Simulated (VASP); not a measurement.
# BIr (Pm-3m) in VASP: single point with PBEsol

Aim: the single point of BIr with PBEsol.

Everything below comes from runs of VASP 6.6.1. Logs are shortened: lines on timing, memory, paths and dates and some standing lists are left out, and cuts for length are marked.

## (1) The cell of the first run

The structure is cubic, space group Pm-3m (No. 221). The conventional cell has a = 2.691 Å, b = 2.691 Å, c = 2.691 Å, α = 90.00°, β = 90.00°, γ = 90.00°. B (site symmetry m-3m) has 8 Ir at 2.33 Å and 6 B at 2.69 Å within 3.1 Å. Within 3.1 Å of Ir (site symmetry m-3m) lie 8 B at 2.33 Å and 6 Ir at 2.69 Å.

## (2) Single point, PBEsol

INCAR reads:

```
SYSTEM = BIr
  ALGO = Normal
  EDIFF = 1E-6
  ENCUT = 560
  GGA = PS
  GGA_COMPAT = .False.
  ISIF = 2
  ISMEAR = -1
  LASPH = .True.
  LCHARG = .False.
  LREAL = .False.
  LWAVE = .False.
  NBANDS = 17
  NELM = 120
  PREC = Accurate
  SIGMA = 0.05
```

KPOINTS reads:

```
k-points
0
Gamma
  10 10 10
  0 0 0
```

POSCAR reads:

```
BIr
1.0
    2.6910486024      0.0000000000      0.0000000000
    0.0000000000      2.6910486024      0.0000000000
    0.0000000000      0.0000000000      2.6910486024
B Ir
1 1
Direct
    0.5000000000      0.5000000000      0.5000000000
    0.0000000000      0.0000000000      0.0000000000
```

Potentials or basis: VASP PAW PBE potentials, release 64 (B, Ir_sv_GW).

Run with:

```sh
cat potpaw_PBE.64/B/POTCAR potpaw_PBE.64/Ir_sv_GW/POTCAR > POTCAR
mpirun -np 1 vasp_std > vasp.out
```

OUTCAR:

```text
SYSTEM = BIr
   EDIFF = 1E-6
   ENCUT = 560
   GGA = PS
   ISIF = 2
   ISMEAR = -1
   LASPH = .True.
   LREAL = .False.
   NELM = 120
   PREC = Accurate

 ion  position               nearest neighbor table
   1  0.500  0.500  0.500-   2 2.33   2 2.33   2 2.33   2 2.33   2 2.33   2 2.33   2 2.33   2 2.33

   2  0.000  0.000  0.000-   1 2.33   1 2.33   1 2.33   1 2.33   1 2.33   1 2.33   1 2.33   1 2.33

  LATTYP: Found a simple cubic cell.
 ALAT       =     2.6910486024

  Lattice vectors:

 A1 = (   2.6910486024,   0.0000000000,   0.0000000000)
 A2 = (   0.0000000000,   2.6910486024,   0.0000000000)
 A3 = (   0.0000000000,   0.0000000000,   2.6910486024)

Analysis of symmetry for initial positions (statically):
=====================================================================
 Subroutine PRICEL returns:
 Original cell was already a primitive cell.

 Routine SETGRP: Setting up the symmetry group for a
 simple cubic supercell.

 Subroutine GETGRP returns: Found 48 space group operations
 (whereof 48 operations were pure point group operations)
 out of a pool of 48 trial point group operations.

The static configuration has the point symmetry O_h .

Analysis of symmetry for dynamics (positions and initial velocities):
=====================================================================
 Subroutine PRICEL returns:
 Original cell was already a primitive cell.

 Routine SETGRP: Setting up the symmetry group for a
 simple cubic supercell.

 Subroutine GETGRP returns: Found 48 space group operations
 (whereof 48 operations were pure point group operations)
 out of a pool of 48 trial point group operations.

The dynamic configuration has the point symmetry O_h .

 Subroutine INISYM returns: Found 48 space group operations
 (whereof 48 operations are pure point group operations),
 and found     1 'primitive' translations

----------------------------------------------------------------------------------------

                                     Primitive cell

  volume of cell :      19.4879

  direct lattice vectors                    reciprocal lattice vectors
     2.691048602  0.000000000  0.000000000     0.371602356  0.000000000  0.000000000
     0.000000000  2.691048602  0.000000000     0.000000000  0.371602356  0.000000000
     0.000000000  0.000000000  2.691048602     0.000000000  0.000000000  0.371602356

  length of vectors
     2.691048602  2.691048602  2.691048602     0.371602356  0.371602356  0.371602356

  position of ions in fractional coordinates (direct lattice)
     0.500000000  0.500000000  0.500000000
     0.000000000  0.000000000  0.000000000

  ion indices of the primitive-cell ions
   primitive index   ion index
                 1           1
                 2           2

----------------------------------------------------------------------------------------

 KPOINTS: k-points

Automatic generation of k-mesh.
 Grid dimensions read from file:
 generate k-points for:   10   10   10

 Generating k-lattice:

  Cartesian coordinates                     Fractional coordinates (reciprocal lattice)
     0.037160236  0.000000000  0.000000000     0.100000000  0.000000000  0.000000000
     0.000000000  0.037160236  0.000000000     0.000000000  0.100000000  0.000000000
     0.000000000  0.000000000  0.037160236     0.000000000  0.000000000  0.100000000

  Length of vectors
     0.037160236  0.037160236  0.037160236

  Shift w.r.t. Gamma in fractional coordinates (k-lattice)
     0.000000000  0.000000000  0.000000000

 Subroutine IBZKPT returns following result:
 ===========================================

 Found     56 irreducible k-points:

 Following reciprocal coordinates:
            Coordinates               Weight
  0.000000  0.000000  0.000000      1.000000
  0.100000  0.000000  0.000000      6.000000
  0.200000  0.000000  0.000000      6.000000
  0.300000  0.000000  0.000000      6.000000
  0.400000  0.000000  0.000000      6.000000
  0.500000  0.000000  0.000000      3.000000
[... 16 lines left out ...]
  0.200000  0.100000  0.100000     24.000000
  0.300000  0.100000  0.100000     24.000000
 [... further k-points ...]
   k-points           NKPTS =     56   k-points in BZ     NKDIM =     56   number of bands    NBANDS=     17
   number of dos      NEDOS =    301   number of ions     NIONS =      2
   total plane-waves  NPLWV =  13824
   dimension x,y,z NGX =    24 NGY =   24 NGZ =   24
   dimension x,y,z NGXF=    48 NGYF=   48 NGZF=   48
   ions per type =               1   1
   NGX,Y,Z   is equivalent  to a cutoff of  14.83, 14.83, 14.83 a.u.
   NGXF,Y,Z  is equivalent  to a cutoff of  29.65, 29.65, 29.65 a.u.
 SYSTEM =  BIr
   PREC   = accura    normal or accurate (medium, high low for compatibility)
   ISTART =      0    job   : 0-new  1-cont  2-samecut
   ICHARG =      2    charge: 1-file 2-atom 10-const
   ISPIN  =      1    spin polarized calculation?
   LNONCOLLINEAR =      F non collinear calculations
   LSORBIT =      F    spin-orbit coupling
   LASPH  =      T    aspherical Exc in radial PAW
   ENCUT  =  560.0 eV  41.16 Ry    6.42 a.u.   5.19  5.19  5.19*2*pi/ulx,y,z
   NELM   =    120;   NELMIN=  2; NELMDL= -5     # of ELM steps
   EDIFF  = 0.1E-05   stopping-criterion for ELM
   LREAL  =      F    real-space projection
   EDIFFG = 0.1E-04   stopping-criterion for IOM
   NSW    =      0    number of steps for IOM
   IBRION =     -1    ionic relax: 0-MD 1-quasi-New 2-CG
   NFREE  =      0    steps in history (QN), initial steepest desc. (CG)
   ISIF   =      2    stress and relaxation
   ISYM   =      2    0-nonsym 1-usesym 2-fastsym
   POTIM  = 0.5000    time-step for ionic-motion
   TEBEG  =    0.0;   TEEND  =   0.0 temperature during run
   PSTRESS=    0.0 pullay stress
   NELECT =      20.0000    total number of electrons
   NUPDOWN=      -1.0000    fix difference up-down
   EMIN   =  10.00;   EMAX   =-10.00  energy-range for DOS
   EFERMI =   0.00;   METHOD = LEGACY
   ISMEAR =    -1;   SIGMA  =   0.05  broadening in eV -4-tet -1-fermi 0-gaus
   EFERMI_NEDOS =   21; number of points for ismear=-14 and -15
   IALGO  =     38    algorithm
   IMIX   =      4    mixing-type and parameters
     AMIX     =   0.40;   BMIX     =  1.00
     AMIX_MAG =   1.60;   BMIX_MAG =  1.00
  volume/ion in A,a.u.               =       9.74        65.76
  Fermi-wavevector in a.u.,A,eV,Ry     =   1.651315  3.120533 37.100932  2.726842
  Thomas-Fermi vector in A             =   2.740116
   LORBIT       =      0    0 simple, 1 ext, 2 COOP (PROOUT), +10 PAW based schemes
   GGA     = PS    functional components
   LHFCALC =     F    Hartree Fock is set to
   AEXX    =    0.0000 exact exchange contribution
   IVDW    =     0    specifies the selected vdW correction
   LEPSILON=     F    determine dielectric tensor
   LRPA    =     F    only Hartree local field effects (RPA)
 non-spin polarized calculation
  energy-cutoff  :      560.00
  volume of cell :       19.49
 maximum number of plane-waves:       624
 NGX is ok and might be reduce to    24
   NGX = 11   NGY = 11   NGZ = 11

 number of electron      20.0000001 magnetization

 Free energy of the ion-electron system (eV)
  ---------------------------------------------------
  ext. energy  EPLUGINS =         0.00000000
  ---------------------------------------------------
  free energy    TOTEN  =       -17.24385856 eV

  energy without entropy =      -17.24049829  energy(sigma->0) =      -17.24217842

 E-fermi :  13.0795     XC(G=0): -14.3814

 val. band max:       13.0539028278   @ k =   0.4000   0.4000   0.3000
 cond. band min:      13.0957784708   @ k =   0.3000   0.0000   0.0000
 fundamental gap:      0.0418756430
 Fermi energy:        13.0795044094

 k-point     1 :       0.0000    0.0000    0.0000
  band No.  band energies     occupation
      1     -80.5157      2.00000
      2     -37.1393      2.00000
      3     -37.1393      2.00000
      4     -37.1393      2.00000
      5      -1.7859      2.00000
      6       5.6890      2.00000
[... 9 lines left out ...]
     16      29.0197      0.00000
     17      34.9765      0.00000

 k-point     2 :       0.1000    0.0000    0.0000
  band No.  band energies     occupation
      1     -80.5137      2.00000
      2     -37.1874      2.00000
      3     -37.1356      2.00000
      4     -37.1356      2.00000
      5      -1.5410      2.00000
      6       5.7630      2.00000
[... 9 lines left out ...]
     16      29.5524      0.00000
     17      34.8409      0.00000

 k-point     3 :       0.2000    0.0000    0.0000
  band No.  band energies     occupation
      1     -80.5067      2.00000
      2     -37.3107      2.00000
      3     -37.1242      2.00000
      4     -37.1242      2.00000
      5      -0.8450      2.00000
      6       5.9640      2.00000
[... 9 lines left out ...]
     16      30.7286      0.00000
     17      32.7214      0.00000

 k-point     4 :       0.3000    0.0000    0.0000
  band No.  band energies     occupation
      1     -80.4990      2.00000
      2     -37.4622      2.00000
      3     -37.1107      2.00000
      4     -37.1107      2.00000
      5       0.2037      2.00000
      6       5.6493      2.00000
[... 9 lines left out ...]
     16      30.1833      0.00000
     17      30.2307      0.00000
[... 343 lines left out ...]
      1     -80.5083      2.00000
      2     -37.1816      2.00000
      3     -37.1770      2.00000
      4     -37.1770      2.00000
      5      -1.0604      2.00000
      6       5.9958      2.00000
[... 9 lines left out ...]
     16      28.3948      0.00000
     17      33.5806      0.00000

 k-point    23 :       0.2000    0.1000    0.1000
  band No.  band energies     occupation
      1     -80.5018      2.00000
      2     -37.3018      2.00000
      3     -37.1688      2.00000
      4     -37.1655      2.00000
      5      -0.3856      2.00000
      6       6.1902      2.00000
[... 9 lines left out ...]
     16      30.0775      0.00000
     17      32.0123      0.00000

 k-point    24 :       0.3000    0.1000    0.1000
  band No.  band energies     occupation
      1     -80.4943      2.00000
      2     -37.4523      2.00000
      3     -37.1551      2.00000
      4     -37.1517      2.00000
      5       0.6252      2.00000
      6       5.7524      2.00000
[... 9 lines left out ...]
     16      29.5450      0.00000
     17      30.2434      0.00000

 [... further k-points ...]

------------------------ aborting loop because EDIFF is reached ----------------------------------------

  FORCE on cell =-STRESS in cart. coord.  units (eV):
  Direction    XX          YY          ZZ          XY          YZ          ZX
  --------------------------------------------------------------------------------------
  -------------------------------------------------------------------------------------
  Total        1.0783545      1.0783545      1.0783545      0.0000000     -0.0000000      0.0000000
  in kB       88.6558716     88.6558716     88.6558716      0.0000000     -0.0000000      0.0000000
  external PRESSURE =      88.6558716 kB  Pullay stress =       0.0000000 kB

 VOLUME and BASIS-vectors are now :
 -----------------------------------------------------------------------------
  energy-cutoff  :      560.00
  volume of cell :       19.49
      direct lattice vectors                 reciprocal lattice vectors
     2.691048602  0.000000000  0.000000000     0.371602356  0.000000000  0.000000000
     0.000000000  2.691048602  0.000000000     0.000000000  0.371602356  0.000000000
     0.000000000  0.000000000  2.691048602     0.000000000  0.000000000  0.371602356

 POSITION                                       TOTAL-FORCE (eV/Angst)
 -----------------------------------------------------------------------------------
      1.34552      1.34552      1.34552         0.000000      0.000000      0.000000
      0.00000      0.00000      0.00000         0.000000      0.000000      0.000000
 -----------------------------------------------------------------------------------
    total drift:                                0.000000      0.000000      0.000000

  FREE ENERGIE OF THE ION-ELECTRON SYSTEM (eV)
  ---------------------------------------------------
  free  energy   TOTEN  =       -17.2438585554 eV

  energy  without entropy=      -17.2404982914  energy(sigma->0) =      -17.24217842
```

Wall time 19 s (1 thread of Intel Xeon Platinum 8375C at 2.90GHz (Ice Lake), shared host); peak memory 0.16 GiB.

Results:

```
Free energy            : -17.2439 eV
Pressure               : 8.9 GPa
Band gap on the k mesh : zero (bands 10 and 11 overlap by 1.01 eV)
```

Levels at points of the mesh, in eV from the Fermi level:
| k point | band 7 | band 8 | band 9 | band 10 | band 11 | band 12 | band 13 | band 14 |
| --- | --- | --- | --- | --- | --- | --- | --- | --- |
| (0.00, 0.00, 0.00) | -7.39 | -1.23 | -1.23 | -1.23 | 1.47 | 1.47 | 1.47 | 10.89 |
| (0.50, 0.00, 0.00) | -6.53 | -4.93 | -4.93 | -0.89 | 1.20 | 7.49 | 7.49 | 9.32 |
| (0.50, 0.50, 0.00) | -4.81 | -4.81 | -3.33 | -3.33 | 0.82 | 3.65 | 4.39 | 6.01 |
| (0.50, 0.50, 0.50) | -9.28 | -3.02 | 0.99 | 0.99 | 5.31 | 5.31 | 5.31 | 7.18 |

Caveat: the cell stands under pressure; the PAW data sets were made with another functional, which shifts forces and pressure a little; spin-orbit coupling is left out, which moves the levels of the heavy elements.

The gap in the log of VASP goes by the Fermi energy; the results here count the filled bands.